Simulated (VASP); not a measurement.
Calculation: PBE GGA, VASP's PBE PAW potentials (set 64) (plane waves; VASP).

The input files of a VASP run:

**INCAR**
```
ALGO = Normal
DIPOL = 0.5 0.5 0.5
EDIFF = 1E-6
ENCUT = 400
GGA = PE
IDIPOL = 3
ISMEAR = 0
LASPH = .TRUE.
LCHARG = .FALSE.
LDIPOL = .TRUE.
LMAXMIX = 4
LORBIT = 11
LREAL = .FALSE.
LVHAR = .TRUE.
LWAVE = .FALSE.
NELM = 100
NELMIN = 4
PREC = Normal
SIGMA = 0.05
SYSTEM = RbCl(110) slab
```

**KPOINTS**
```
Automatic mesh
0
Gamma
4 3 1
0 0 0
```

**POSCAR**
```
RbCl(110) slab
1
    4.7372197616     0.0000000000     0.0000000000
    0.0000000000     6.6994398880     0.0000000000
    0.0000000000     0.0000000000    24.7467178851
Rb Cl
4 4
Direct
  0.0000000000   0.0000000000   0.3601766180
  0.5000000000   0.5000000000   0.4483293401
  0.0000000000   0.0000000000   0.5516706599
  0.5000000000   0.5000000000   0.6398233820
  0.5000000000   0.0000000000   0.4488387891
  0.0000000000   0.5000000000   0.3590839923
  0.5000000000   0.0000000000   0.6409160077
  0.0000000000   0.5000000000   0.5511612109
```

POTCAR, in this order: Rb_sv Cl (PBE.64 set). Program: vasp_std. Read from the step before: WAVECAR.

The run wrote:

### OUTCAR
```
 ion  position               nearest neighbor table
   1  0.000  0.000  0.360-   5 3.23   5 3.23   6 3.35   6 3.35   2 4.65   2 4.65   2 4.65   2 4.65
                             3 4.74
   2  0.500  0.500  0.448-   6 3.24   6 3.24   5 3.35   5 3.35   8 3.48   8 3.48   1 4.65   1 4.65
                             1 4.65   1 4.65   4 4.74   3 4.83   3 4.83   3 4.83   3 4.83
   3  0.000  0.000  0.552-   7 3.24   7 3.24   8 3.35   8 3.35   5 3.48   5 3.48   4 4.65   4 4.65
                             4 4.65   4 4.65   1 4.74   2 4.83   2 4.83   2 4.83   2 4.83
   4  0.500  0.500  0.640-   8 3.23   8 3.23   7 3.35   7 3.35   3 4.65   3 4.65   3 4.65   3 4.65
                             2 4.74
   5  0.500  0.000  0.449-   1 3.23   1 3.23   2 3.35   2 3.35   3 3.48   3 3.48
   6  0.000  0.500  0.359-   2 3.24   2 3.24   1 3.35   1 3.35
   7  0.500  0.000  0.641-   3 3.24   3 3.24   4 3.35   4 3.35
   8  0.000  0.500  0.551-   4 3.23   4 3.23   3 3.35   3 3.35   2 3.48   2 3.48
  LATTYP: Found a simple orthorhombic cell.
 ALAT       =     4.7372197616
 B/A-ratio  =     1.4142134469
 C/A-ratio  =     5.2238906216
 Subroutine PRICEL returns:
 Original cell was already a primitive cell.
 Subroutine GETGRP returns: Found  8 space group operations
The static configuration has the point symmetry C_2v.
 The point group associated with its full space group is D_2h.
The dynamic configuration has the point symmetry C_2v.
 Subroutine INISYM returns: Found  8 space group operations
 Subroutine IBZKPT returns following result:
 Found      6 irreducible k-points:

 Following reciprocal coordinates:
            Coordinates               Weight
  0.000000  0.000000  0.000000      1.000000
  0.250000  0.000000  0.000000      2.000000
  0.500000  0.000000  0.000000      1.000000
  0.000000  0.333333  0.000000      2.000000
  0.250000  0.333333  0.000000      4.000000
  0.500000  0.333333  0.000000      2.000000
   k-points           NKPTS =      6   k-points in BZ     NKDIM =      6   number of bands    NBANDS=     38
   number of dos      NEDOS =    301   number of ions     NIONS =      8
   total plane-waves  NPLWV = 108864
   dimension x,y,z NGX =    24 NGY =   36 NGZ =  126
   dimension x,y,z NGXF=    48 NGYF=   72 NGZF=  252
   ions per type =               4   4
   PREC   = normal    normal or accurate (medium, high low for compatibility)
   ISTART =      1    job   : 0-new  1-cont  2-samecut
   ICHARG =      0    charge: 1-file 2-atom 10-const
   ISPIN  =      1    spin polarized calculation?
   LNONCOLLINEAR =      F non collinear calculations
   LSORBIT =      F    spin-orbit coupling
   INIWAV =      1    electr: 0-lowe 1-rand  2-diag
   ENCUT  =  400.0 eV  29.40 Ry    5.42 a.u.   7.73 10.93 40.36*2*pi/ulx,y,z
   NELM   =    100;   NELMIN=  4; NELMDL=  0     # of ELM steps
   EDIFF  = 0.1E-05   stopping-criterion for ELM
   LREAL  =      F    real-space projection
   NLSPLINE    = F    spline interpolate recip. space projectors
   LMAXMIX     =    4 max onsite mixed and CHGCAR
   VOSKOWN=      0    Vosko Wilk Nusair interpolation
   EDIFFG = 0.1E-04   stopping-criterion for IOM
   NSW    =      0    number of steps for IOM
   NBLOCK =      1;   KBLOCK =      1    inner block; outer block
   IBRION =     -1    ionic relax: 0-MD 1-quasi-New 2-CG
   NFREE  =      0    steps in history (QN), initial steepest desc. (CG)
   ISIF   =      2    stress and relaxation
   ISYM   =      2    0-nonsym 1-usesym 2-fastsym
   TEIN   =    0.0    initial temperature
   TEBEG  =    0.0;   TEEND  =   0.0 temperature during run
   SMASS  =  -3.00    Nose mass-parameter (am)
   PSTRESS=    0.0 pullay stress
   NELECT =      64.0000    total number of electrons
   EFERMI =   0.00;   METHOD = LEGACY
   ISMEAR =     0;   SIGMA  =   0.05  broadening in eV -4-tet -1-fermi 0-gaus
   IALGO  =     38    algorithm
   LDIAG  =      T    sub-space diagonalisation (order eigenvalues)
   IMIX   =      4    mixing-type and parameters
     AMIX     =   0.40;   BMIX     =  1.00
     AMIX_MAG =   1.60;   BMIX_MAG =  1.00
     AMIN     =   0.10
...
```

OSZICAR:
```
       N       E                     dE             d eps       ncg     rms          rms(c)
DAV:   1    -0.258389861910E+02   -0.25839E+02   -0.42109E-05   510   0.241E-02    0.777E-03
DAV:   2    -0.258389848745E+02    0.13165E-05   -0.46664E-06   450   0.967E-03    0.237E-03
DAV:   3    -0.258389840380E+02    0.83650E-06   -0.17065E-06   336   0.552E-03    0.116E-03
DAV:   4    -0.258389836579E+02    0.38015E-06   -0.57366E-07   318   0.329E-03
   1 F= -.25838984E+02 E0= -.25838984E+02  d E =-.104847E-16
```

File OUTCAR:
```
------------------------ aborting loop because EDIFF is reached ----------------------------------------
  FORCE on cell =-STRESS in cart. coord.  units (eV):
  Direction    XX          YY          ZZ          XY          YZ          ZX
  --------------------------------------------------------------------------------------
  Total        1.0106758     -2.2583040     -0.3277121      0.0000000      0.0000000      0.0000000
  in kB        2.0617823     -4.6069484     -0.6685339      0.0000000      0.0000000      0.0000000
  external PRESSURE =      -1.0712333 kB  Pullay stress =       0.0000000 kB
  volume of cell :      785.38
      direct lattice vectors                 reciprocal lattice vectors
     4.737219762  0.000000000  0.000000000     0.211094281  0.000000000  0.000000000
     0.000000000  6.699439888  0.000000000     0.000000000  0.149266210  0.000000000
     0.000000000  0.000000000 24.746717885     0.000000000  0.000000000  0.040409399
 POSITION                                       TOTAL-FORCE (eV/Angst)
 -----------------------------------------------------------------------------------
      0.00000      0.00000      8.91319         0.000000      0.000000      0.028615
      2.36861      3.34972     11.09468         0.000000      0.000000      0.024089
      0.00000      0.00000     13.65204         0.000000      0.000000     -0.024089
      2.36861      3.34972     15.83353         0.000000      0.000000     -0.028615
      2.36861      0.00000     11.10729         0.000000      0.000000      0.009347
      0.00000      3.34972      8.88615         0.000000      0.000000     -0.001844
      2.36861      0.00000     15.86057         0.000000      0.000000      0.001844
      0.00000      3.34972     13.63943         0.000000      0.000000     -0.009347
 -----------------------------------------------------------------------------------
    total drift:                                0.000000      0.000000      0.000000
  FREE ENERGIE OF THE ION-ELECTRON SYSTEM (eV)
  ---------------------------------------------------
  free  energy   TOTEN  =       -25.8389836579 eV

  energy  without entropy=      -25.8389836579  energy(sigma->0) =      -25.83898366

 total charge

# of ion       s       p       d       tot
------------------------------------------
    1        1.938   5.353   0.019   7.310
    2        1.939   5.356   0.021   7.316
    3        1.939   5.356   0.021   7.316
    4        1.938   5.353   0.019   7.310
    5        1.589   3.555   0.000   5.144
    6        1.589   3.542   0.000   5.131
    7        1.589   3.542   0.000   5.131
    8        1.589   3.555   0.000   5.144
--------------------------------------------------
tot         14.109  35.612   0.081  49.801
```
(Selected blocks of OUTCAR.)

The cell is a thin slab with vacuum, built from RbCl (rock salt): (110) face.
